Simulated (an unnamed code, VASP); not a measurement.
# Cross-check of Mo2CCl2 (Mo2CCl2 MXene monolayer) between VASP and the unnamed code, part 2 of 2

Aim: how closely do two programs agree when they are given the same cell, functional and k mesh? Of the first pair: The structure shown is the start of the unnamed-code relaxation below; VASP solves that cell, so the two are compared at the walk's first step.

VASP 6.6.1 and the unnamed code.

So far: Starting point; the unnamed code: relaxation, PBE with D3(BJ); VASP: single point, PBE with D3(BJ), start cell, pair 1.

## 3. VASP: single point, PBE with D3(BJ), start cell, pair 1 (continued)

Level of this step: PBE with D3(BJ), no spin polarisation; plane waves and PAW (Cl, Mo_sv, C) (VASP).

Numbers of over 12 decimals in the logs are rounded to 6 here.

Parts of OUTCAR (step 3):

```text
ion  position               nearest neighbor table
   1  0.333  0.667  0.433-   3 2.41   3 2.41   3 2.41
   2  0.667  0.333  0.567-   4 2.41   4 2.41   4 2.41
   3  0.667  0.333  0.472-   5 2.12   5 2.12   5 2.12   1 2.41   1 2.41   1 2.41   4 2.96   4 2.96
                             4 2.96
   4  0.333  0.667  0.528-   5 2.12   5 2.12   5 2.12   2 2.41   2 2.41   2 2.41   3 2.96   3 2.96
                             3 2.96
   5  0.000  0.000  0.500-   4 2.12   3 2.12   4 2.12   3 2.12   3 2.12   4 2.12

  LATTYP: Found a hexagonal cell.
 ALAT       =     3.0247360000
 C/A-ratio  =    14.0167743565

 Subroutine GETGRP returns: Found 12 space group operations
 (whereof 12 operations were pure point group operations)

The static configuration has the point symmetry D_3d.

 Found     19 irreducible k-points:

   k-points           NKPTS =     19   k-points in BZ     NKDIM =     19   number of bands    NBANDS=     29

   dimension x,y,z NGX =    24 NGY =   24 NGZ =  320
   dimension x,y,z NGXF=    48 NGYF=   48 NGZF=  640

   ENCUT  =  520.0 eV  38.22 Ry    6.18 a.u.   5.62  5.62 78.83*2*pi/ulx,y,z

   NELECT =      46.0000    total number of electrons

 k-points in reciprocal lattice and weights: Automatic mesh
   0.00000000  0.00000000  0.00000000       0.007
   0.08333333  0.00000000  0.00000000       0.042
   0.16666667  0.00000000  0.00000000       0.042
   0.25000000  0.00000000  0.00000000       0.042
   0.33333333  0.00000000  0.00000000       0.042
   0.41666667  0.00000000  0.00000000       0.042
   0.50000000  0.00000000  0.00000000       0.021
   0.08333333  0.08333333  0.00000000       0.042
   0.16666667  0.08333333  0.00000000       0.083
[...]
0.33333333  0.25000000  0.00000000       0.083
   0.33333333  0.33333333  0.00000000       0.014

 dipolmoment           0.000000      0.000000     -0.000000 electrons x Angstroem

 average (electrostatic) potential at core
       1 -98.8671       2 -98.8671       3 -83.4195       4 -83.4195       5 -56.4693

 E-fermi :  -0.7714

 k-point     1 :       0.0000    0.0000    0.0000
  band No.  band energies     occupation
    ...
     21      -3.4819      2.00000
     22      -2.9343      2.00000
     23      -2.9343      2.00000
     24      -0.9391      1.93238
     25      -0.9391      1.93238
     26      -0.5765      0.03975
     27      -0.5765      0.03975
     28       0.2806      0.00000
     29       2.3500      0.00000

 k-point     2 :       0.0833    0.0000    0.0000
  band No.  band energies     occupation
    ...
     22      -2.7774      2.00000
     23      -2.6310      2.00000
     24      -0.9245      1.91046
     25      -0.7694      0.97928
     26      -0.7371      0.66938
     27      -0.5274      0.01506
     28       0.6865      0.00000
     29       2.5136      0.00000

 k-point     3 :       0.1667    0.0000    0.0000
  band No.  band energies     occupation
    ...
     21      -3.8155      2.00000
     22      -2.4486      2.00000
     23      -2.1627      2.00000
     24      -0.9670      1.96075
     25      -0.7544      0.83075
     26      -0.4629      0.00417
     27      -0.2929      0.00014
     28       1.5358      0.00000
     29       2.9368      0.00000

 Edisp (eV)   -1.81257

  Total       7.61253     7.61253    10.84218     0.00000     0.00000    -0.00000
  in kB      36.30767    36.30766    51.71139     0.00000     0.00000    -0.00000
  external pressure =       41.44 kB  Pullay stress =        0.00 kB

  energy-cutoff  :      520.00
  volume of cell :      335.92
      direct lattice vectors                 reciprocal lattice vectors
     3.024736000  0.000000000  0.000000000     0.330607365  0.190876267  0.000000000
    -1.512368000  2.619498000  0.000000000     0.000000000  0.381752534  0.000000000
     0.000000000  0.000000000 42.397042000     0.000000000  0.000000000  0.023586551

 POSITION                                       TOTAL-FORCE (eV/Angst)
 -----------------------------------------------------------------------------------
     -0.00000      1.74633     18.35000        -0.000000     -0.000000     -2.432465
      1.51237      0.87317     24.04704         0.000000      0.000000      2.432465
      1.51237      0.87317     20.00504         0.000000     -0.000000      1.245093
     -0.00000      1.74633     22.39200        -0.000000      0.000000     -1.245093
      0.00000      0.00000     21.19852        -0.000000      0.000000     -0.000000
 -----------------------------------------------------------------------------------
    total drift:                               -0.000000      0.000000      0.000000

  FREE ENERGIE OF THE ION-ELECTRON SYSTEM (eV)
  ---------------------------------------------------
  free  energy   TOTEN  =       -36.8980314202 eV

  energy  without entropy=      -36.8625304552  energy(sigma->0) =      -36.88028094

 vacuum level on the upper side and lower side of the slab         2.981         2.981

 total charge
# of ion       s       p       d       tot
------------------------------------------
    1        1.612   3.558   0.000   5.170
    2        1.612   3.558   0.000   5.170
    3        2.282   6.225   4.128  12.636
    4        2.282   6.225   4.128  12.636
    5        0.881   1.596   0.000   2.476
--------------------------------------------------
tot          8.670  21.161   8.256  38.087

[... 3 further parts left out ...]
```

This run has no spin polarisation, so a moment on Mo, if there is one, isn't seen.

## 4. Side by side

Known differences besides the potentials themselves: the unnamed code cuts the interaction across the vacuum, VASP repeats the sheet with a dipole correction (LDIPOL); the cutoff is 420 eV in the unnamed code and 520 eV in VASP. Total energies have different zeros and are not compared.

Forces (eV/Å; atoms numbered as in POSCAR):

| atom | unnamed code x, y, z | VASP x, y, z |
| --- | --- | --- |
| Cl1 | 0.000, 0.000, -2.406 | 0.000, 0.000, -2.432 |
| Cl2 | 0.000, 0.000, 2.406 | 0.000, 0.000, 2.432 |
| Mo3 | 0.000, 0.000, 1.241 | 0.000, 0.000, 1.245 |
| Mo4 | 0.000, 0.000, -1.241 | 0.000, 0.000, -1.245 |
| C5 | 0.000, 0.000, 0.000 | 0.000, 0.000, 0.000 |

The forces differ by 9.6 meV/Å r.m.s., which is 1.0 % of the r.m.s. force of 0.998 eV/Å (both taken over all components). Where the cell holds vacuum, a pressure given here is an average over it and none of the material.

## 5. The unnamed code: relaxation, PBE with D3(BJ)

This run makes the geometry at which the two programs are then compared.

The structure compared here is the end of the unnamed-code relaxation.

This is the run of step 2 again, met here at its other cell.

## 6. VASP: single point, PBE with D3(BJ), relaxed cell, pair 2

The same cell, functional, mesh and smearing now go to VASP, with its own data sets.

Input file INCAR:

```
SYSTEM = Mo2CCl2
PREC = Accurate
ENCUT = 520
EDIFF = 1E-06
NELM = 120
ISMEAR = -1
SIGMA = 0.05
LREAL = .FALSE.
ALGO = Normal
GGA = PE
IVDW = 12
NBANDS = 29
LASPH = .TRUE.
LORBIT = 11
LWAVE = .FALSE.
LCHARG = .FALSE.
ISIF = 2
LDIPOL = .TRUE.
IDIPOL = 3
DIPOL = 0.5 0.5 0.5
LVHAR = .TRUE.
GGA_COMPAT = .FALSE.
NELMDL = -8
KPAR = 2
```

Input file POSCAR:

```
Mo2CCl2
1.0
    3.3321516810      0.0000000000      0.0000000000
   -1.6660758405      2.8857280050      0.0000000000
    0.0000000000      0.0000000000     42.3970420757
Cl Mo C
2 2 1
Direct
    0.3333333333      0.6666666667      0.4362544436
    0.6666666667      0.3333333333      0.5637455564
    0.6666666667      0.3333333333      0.4780161676
    0.3333333333      0.6666666667      0.5219838324
    0.0000000000      0.0000000000      0.5000000000
```

Input file KPOINTS:

```
Automatic mesh
0
Gamma
12 12 1
0 0 0
```

The projector-augmented-wave data sets are Cl, Mo_sv and C (PBE family, release 64).

Started as:

```
$ mpirun -np 2 vasp_std
```

The program printed:

```text
[... set-up lines as in an earlier step ...]
 entering main loop
       N       E                     dE             d eps       ncg     rms          rms(c)
DAV:   1     0.407832729164E+03    0.40783E+03   -0.23022E+04  1462   0.122E+03
DAV:   2     0.170517058988E+01   -0.40613E+03   -0.39748E+03  1501   0.293E+02
DAV:   3    -0.406340108293E+02   -0.42339E+02   -0.41250E+02  1330   0.885E+01
DAV:   4    -0.422282851977E+02   -0.15943E+01   -0.15456E+01  1475   0.170E+01
[...]
DAV:  24    -0.368673364611E+02   -0.23671E-05   -0.41242E-08   741   0.809E-04    0.400E-04
DAV:  25    -0.368673381099E+02   -0.16487E-05   -0.25525E-08   716   0.478E-04    0.186E-04
DAV:  26    -0.368673384085E+02   -0.29863E-06   -0.41350E-09   721   0.291E-04
   1 F= -.38426289E+02 E0= -.38417685E+02  d E =-.172078E-01
```

Hardware: 2 MPI ranks of Intel Xeon 6975P-C (Granite Rapids), shared host.

OUTCAR, selected parts (step 6):

```text
 Edisp (eV)   -1.55895

  Total       0.07614     0.07614     0.06826     0.00000     0.00000     0.00000
  in kB       0.29921     0.29921     0.26827     0.00000     0.00000     0.00000
  external pressure =        0.29 kB  Pullay stress =        0.00 kB

 POSITION                                       TOTAL-FORCE (eV/Angst)
 -----------------------------------------------------------------------------------
     -0.00000      1.92382     18.49590         0.000000      0.000000     -0.004382
      1.66608      0.96191     23.90114         0.000000     -0.000000      0.004382
      1.66608      0.96191     20.26647        -0.000000      0.000000     -0.044979
     -0.00000      1.92382     22.13057         0.000000     -0.000000      0.044979
      0.00000      0.00000     21.19852         0.000000      0.000000      0.000000
 -----------------------------------------------------------------------------------
    total drift:                               -0.000000      0.000000      0.000000

  FREE ENERGIE OF THE ION-ELECTRON SYSTEM (eV)
  ---------------------------------------------------
  free  energy   TOTEN  =       -38.4262886280 eV

  energy  without entropy=      -38.4090808491  energy(sigma->0) =      -38.41768474

[... 1 part as in an earlier step ...]

[... 2 further parts left out ...]
[key lines of the parts left out:]
E-fermi :  -1.8982
```

## 7. Comparison

The largest component of a force difference here is 42 meV/Å. Where the cell holds vacuum, a pressure given here is an average over it and none of the material.

## 8. Outcome

- r.m.s. force difference (single point, PBE with D3(BJ), start cell, pair 1): 0.96 % of the r.m.s. force
- r.m.s. force difference (single point, PBE with D3(BJ), relaxed cell, pair 2): 16 meV/Å

**Reading.** The r.m.s. force difference is 16 meV/Å (single point, PBE with D3(BJ), relaxed cell, pair 2), beyond the 12 meV/Å picked in this series as the mark of a large difference. What causes the difference of the single point, PBE with D3(BJ), relaxed cell, pair 2 pair stays open here. How closely two codes agree says nothing of how well the functional describes the real material.

[Lines on the potential files, build, host, timing and source positions are cut from VASP's logs without a mark.]

[Logs are printed without paths, hosts, clocks, repeated set-up lines and the standing remarks that a program may print on its own settings, such as how far it seeks lower states.]

[Hosts, paths, dates, database ids (printed as entryN), source tags and the programs' standing remarks are cut or masked in the printed files.]

[VASP runs that did not converge can be left out without a line of their own.]
